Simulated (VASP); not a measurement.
## KNbO$_{3}$ (space group Amm2): computed properties

Level of theory: r2SCAN+rVV10, VASP's PBE PAW potentials (set 64) (plane waves; VASP).

```
Property                                                                                                              Value
---------------------------------------------  ----------------------------------------------------------------------------
space group                                                                                                       Amm2 (38)
cell                                           a = 3.9631 Å, b = 5.6922 Å, c = 5.7123 Å, α = 90.00°, β = 90.00°, γ = 90.00°
volume per atom                                                                                               12.89 Å³/atom
band gap (over mesh and band path)                                                                                  2.40 eV
smallest direct gap (over mesh and band path)                                                                       3.30 eV
band-edge character                                                                                       indirect, A0 to Γ
density                                                                                                          4.64 g/cm³
mean ε∞ (independent particles)                                                                                        5.15
```

```xyz
5
Lattice="3.9631 0.0000 0.0000 0.0000 2.8461 2.8562 0.0000 -2.8461 2.8562" Properties=species:S:1:pos:R:3 pbc="T T T"
Nb     0.0000     0.0000     5.7070
K      1.9815     0.0000     2.9294
O      1.9815     0.0000     0.1914
O      0.0000     1.4368     1.6069
O      0.0000    -1.4368     1.6069
```

The structure comes from a measured KNbO3 entry (Amm2) of the Crystallography Open Database, whose conditions weren't checked. It was relaxed first. Symmetry was kept, so distortions that lower it aren't found.
